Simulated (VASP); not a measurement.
All values below come from LDA (Ceperley-Alder, Perdew-Zunger), VASP's LDA PAW potentials (set 64) (plane waves; VASP).

VASP ran on this input.

**KPOINTS**
```
kpoints
0
G
 14 14 14
0 0 0
```

POSCAR:
```
Pb
1
    0.0000000000     2.2209246854     2.2209246854
    2.2209246854     0.0000000000     2.2209246854
    2.2209246854     2.2209246854     0.0000000000
Pb
1
Direct
  0.0000000000   0.0000000000   0.0000000000
```

**INCAR**
```
LWAVE = F
LCHARG = F
ALGO = Normal
IBRION = 2   # conjugate gradients
LREAL = F   # projection in real space or not
EDIFFG = -0.02
ISIF = 3   # ions, shape and volume
NELM = 100
LMAXMIX = 4   # l cut-off of mixed one-centre charges
EDIFF = 1E-6   # SCF stop (eV)
ENCUT = 500
NSW = 40   # most ionic steps
PSTRESS = 450   # kbar
ISMEAR = 1
LASPH = T   # aspherical one-centre terms
SYSTEM = Pb
PREC = Accurate
SIGMA = 0.1   # width (eV)
```

POTCAR, in this order: Pb_d (LDA.64 set). Program: vasp_std.

Output of the run:

**OUTCAR**
```
 ion  position               nearest neighbor table
   1  0.000  0.000  0.000-
  LATTYP: Found a face centered cubic cell.
 ALAT       =     4.4418493708
 Subroutine PRICEL returns:
 Original cell was already a primitive cell.
 Subroutine GETGRP returns: Found 48 space group operations
The static configuration has the point symmetry O_h .
The dynamic configuration has the point symmetry O_h .
 Subroutine INISYM returns: Found 48 space group operations
 Subroutine IBZKPT returns following result:
 Found    104 irreducible k-points:

 Following reciprocal coordinates:
            Coordinates               Weight
  0.000000  0.000000  0.000000      1.000000
  0.071429  0.000000  0.000000      8.000000
  0.142857  0.000000  0.000000      8.000000
  0.214286  0.000000  0.000000      8.000000
  0.285714  0.000000  0.000000      8.000000
  0.357143  0.000000  0.000000      8.000000
  0.428571  0.000000  0.000000      8.000000
  0.500000  0.000000  0.000000      4.000000
  0.071429  0.071429  0.000000      6.000000
  0.142857  0.071429  0.000000     24.000000
  0.214286  0.071429  0.000000     24.000000
  0.285714  0.071429  0.000000     24.000000
  0.357143  0.071429  0.000000     24.000000
  0.428571  0.071429  0.000000     24.000000
  0.500000  0.071429  0.000000     24.000000
 -0.428571  0.071429  0.000000     24.000000
 -0.357143  0.071429  0.000000     24.000000
 -0.285714  0.071429  0.000000     24.000000
 -0.214286  0.071429  0.000000     24.000000
 -0.142857  0.071429  0.000000     24.000000
 -0.071429  0.071429  0.000000     12.000000
  0.142857  0.142857  0.000000      6.000000
  0.214286  0.142857  0.000000     24.000000
  0.285714  0.142857  0.000000     24.000000
  0.357143  0.142857  0.000000     24.000000
  0.428571  0.142857  0.000000     24.000000
  0.500000  0.142857  0.000000     24.000000
 -0.428571  0.142857  0.000000     24.000000
 -0.357143  0.142857  0.000000     24.000000
 -0.285714  0.142857  0.000000     24.000000
 -0.214286  0.142857  0.000000     24.000000
 -0.142857  0.142857  0.000000     12.000000
  0.214286  0.214286  0.000000      6.000000
  0.285714  0.214286  0.000000     24.000000
  0.357143  0.214286  0.000000     24.000000
  0.428571  0.214286  0.000000     24.000000
  0.500000  0.214286  0.000000     24.000000
 -0.428571  0.214286  0.000000     24.000000
 -0.357143  0.214286  0.000000     24.000000
 -0.285714  0.214286  0.000000     24.000000
   k-points           NKPTS =    104   k-points in BZ     NKDIM =    104   number of bands    NBANDS=     11
   number of dos      NEDOS =    301   number of ions     NIONS =      1
   total plane-waves  NPLWV =  13824
   dimension x,y,z NGX =    24 NGY =   24 NGZ =   24
   dimension x,y,z NGXF=    48 NGYF=   48 NGZF=   48
   ions per type =               1
   PREC   = accura    normal or accurate (medium, high low for compatibility)
   ISTART =      0    job   : 0-new  1-cont  2-samecut
   ICHARG =      2    charge: 1-file 2-atom 10-const
   ISPIN  =      1    spin polarized calculation?
   LNONCOLLINEAR =      F non collinear calculations
   LSORBIT =      F    spin-orbit coupling
   INIWAV =      1    electr: 0-lowe 1-rand  2-diag
   ENCUT  =  500.0 eV  36.75 Ry    6.06 a.u.   5.73  5.73  5.73*2*pi/ulx,y,z
   NELM   =    100;   NELMIN=  2; NELMDL= -5     # of ELM steps
   EDIFF  = 0.1E-05   stopping-criterion for ELM
   LREAL  =      F    real-space projection
   NLSPLINE    = F    spline interpolate recip. space projectors
   LMAXMIX     =    4 max onsite mixed and CHGCAR
   VOSKOWN=      0    Vosko Wilk Nusair interpolation
...
```

OSZICAR:
```
       N       E                     dE             d eps       ncg     rms          rms(c)
DAV:   1     0.103015692827E+03    0.10302E+03   -0.73944E+03  2312   0.161E+03
DAV:   2     0.351488128560E+00   -0.10266E+03   -0.99704E+02  2351   0.340E+02
DAV:   3    -0.369580249532E+01   -0.40473E+01   -0.40222E+01  2690   0.806E+01
DAV:   4    -0.377542430935E+01   -0.79622E-01   -0.79601E-01  2772   0.112E+01
DAV:   5    -0.377834337985E+01   -0.29191E-02   -0.29189E-02  2849   0.205E+00    0.106E+00
DAV:   6    -0.375024313067E+01    0.28100E-01   -0.27042E-02  2746   0.380E+00    0.505E-01
DAV:   7    -0.374010970136E+01    0.10133E-01   -0.12506E-02  3463   0.235E+00    0.940E-02
DAV:   8    -0.373925926241E+01    0.85044E-03   -0.56466E-04  3105   0.502E-01    0.768E-03
DAV:   9    -0.373925690296E+01    0.23595E-05   -0.10612E-05  2816   0.696E-02    0.514E-03
DAV:  10    -0.373925694844E+01   -0.45482E-07   -0.27452E-07  1522   0.798E-03
   1 F= 0.24144020E+01 E0= 0.24144518E+01  d E =0.241440E+01
       N       E                     dE             d eps       ncg     rms          rms(c)
DAV:   1    -0.195871222962E+02   -0.15848E+02   -0.36833E+02  2630   0.358E+02    0.247E+01
DAV:   2    -0.259414915141E+01    0.16993E+02   -0.34155E+01  2627   0.203E+02    0.717E+00
DAV:   3    -0.108867236485E+01    0.15055E+01   -0.50692E+00  3035   0.695E+01    0.923E-01
DAV:   4    -0.111620702029E+01   -0.27535E-01   -0.27710E-01  3343   0.835E+00    0.365E-01
DAV:   5    -0.113390326281E+01   -0.17696E-01   -0.41116E-02  2607   0.239E+00    0.150E-01
DAV:   6    -0.113335471962E+01    0.54854E-03   -0.24923E-03  3252   0.149E+00    0.454E-02
DAV:   7    -0.113336845638E+01   -0.13737E-04   -0.44828E-04  2621   0.370E-01    0.565E-03
DAV:   8    -0.113336951664E+01   -0.10603E-05   -0.83185E-06  2624   0.347E-02    0.286E-03
DAV:   9    -0.113336909986E+01    0.41678E-06   -0.15416E-06  1486   0.362E-02
   2 F= 0.33590331E+01 E0= 0.33591156E+01  d E =0.944631E+00
       N       E                     dE             d eps       ncg     rms          rms(c)
DAV:   1    -0.122522781837E+02   -0.11119E+02   -0.34390E+02  2648   0.602E+02    0.159E+01
DAV:   2    -0.483666339916E+01    0.74156E+01   -0.20964E+01  2706   0.986E+01    0.593E+00
DAV:   3    -0.343639395303E+01    0.14003E+01   -0.57430E+00  3137   0.532E+01    0.758E-01
DAV:   4    -0.342530691797E+01    0.11087E-01   -0.15913E-01  3087   0.637E+00    0.289E-01
DAV:   5    -0.342640187145E+01   -0.10950E-02   -0.33763E-02  2675   0.299E+00    0.151E-01
DAV:   6    -0.342111326757E+01    0.52886E-02   -0.58409E-03  2478   0.939E-01    0.335E-02
DAV:   7    -0.342104869028E+01    0.64577E-04   -0.35542E-04  2619   0.303E-01    0.362E-03
DAV:   8    -0.342104293550E+01    0.57548E-05   -0.11936E-05  2592   0.427E-02    0.138E-03
DAV:   9    -0.342104280578E+01    0.12971E-06   -0.44035E-07  1513   0.116E-02
   3 F= 0.23382795E+01 E0= 0.23383880E+01  d E =-.761225E-01
       N       E                     dE             d eps       ncg     rms          rms(c)
DAV:   1    -0.339701062884E+01    0.24032E-01   -0.12212E-01  2699   0.884E+00    0.347E-01
DAV:   2    -0.339328385605E+01    0.37268E-02   -0.71960E-03  2645   0.222E+00    0.121E-01
DAV:   3    -0.339275746523E+01    0.52639E-03   -0.19606E-03  3105   0.111E+00    0.932E-03
DAV:   4    -0.339275763350E+01   -0.16827E-06   -0.31844E-05  2488   0.682E-02    0.539E-03
DAV:   5    -0.339275912528E+01   -0.14918E-05   -0.11319E-05  2445   0.328E-02    0.251E-03
DAV:   6    -0.339275896003E+01    0.16525E-06   -0.39435E-07  1510   0.131E-02
   4 F= 0.23376538E+01 E0= 0.23377634E+01  d E =-.767482E-01
       N       E                     dE             d eps       ncg     rms          rms(c)
DAV:   1    -0.338354644004E+01    0.92127E-02   -0.13940E-02  2708   0.300E+00    0.117E-01
DAV:   2    -0.338312146680E+01    0.42497E-03   -0.81688E-04  2648   0.748E-01    0.408E-02
DAV:   3    -0.338306128689E+01    0.60180E-04   -0.22370E-04  3114   0.376E-01    0.315E-03
DAV:   4    -0.338306129205E+01   -0.51564E-08   -0.36721E-06  2485   0.231E-02
   5 F= 0.23376137E+01 E0= 0.23377231E+01  d E =-.767883E-01
```

File OUTCAR:
```
------------------------ aborting loop because EDIFF is reached ----------------------------------------
  FORCE on cell =-STRESS in cart. coord.  units (eV):
  Direction    XX          YY          ZZ          XY          YZ          ZX
  --------------------------------------------------------------------------------------
  Total        5.7123782      5.7123782      5.7123782      0.0000000     -0.0000000     -0.0000000
  in kB      449.3473622    449.3473622    449.3473622      0.0000000     -0.0000000     -0.0000000
  external PRESSURE =      -0.6526378 kB  Pullay stress =     450.0000000 kB
  volume of cell :       20.37
      direct lattice vectors                 reciprocal lattice vectors
    -0.000000000  2.167563265  2.167563265    -0.230673775  0.230673775  0.230673775
     2.167563265  0.000000000  2.167563265     0.230673775 -0.230673775  0.230673775
     2.167563265  2.167563265  0.000000000     0.230673775  0.230673775 -0.230673775
 POSITION                                       TOTAL-FORCE (eV/Angst)
 -----------------------------------------------------------------------------------
      0.00000      0.00000      0.00000         0.000000      0.000000     -0.000000
 -----------------------------------------------------------------------------------
    total drift:                                0.000000     -0.000000      0.000000
  FREE ENERGIE OF THE ION-ELECTRON SYSTEM (eV)
  ---------------------------------------------------
  free  energy   TOTEN  =        -3.3830612920 eV

  energy  without entropy=       -3.3827331364  energy(sigma->0) =       -3.38295191
  enthalpy is  TOTEN    =         2.3376136819 eV   P V=        5.7206749739

 reached required accuracy - stopping structural energy minimisation
```
(Selected blocks of OUTCAR.)

CONTCAR:
```
Pb
   1.00000000000000
    -0.0000000000000000    2.1675632651260326    2.1675632651260326
     2.1675632651260326    0.0000000000000000    2.1675632651260326
     2.1675632651260326    2.1675632651260326    0.0000000000000000
  Pb
     1
Direct
     0.0000000000000000    0.0000000000000000    0.0000000000000000
```

Energy and stress use the plane-wave basis of the starting cell.

The compound is Pb in the fcc structure. This run relaxes it under an external pressure of 45 GPa, where real lead is hcp, so the fcc cell isn't the stable phase. Symmetry was kept, so distortions that lower it aren't found.
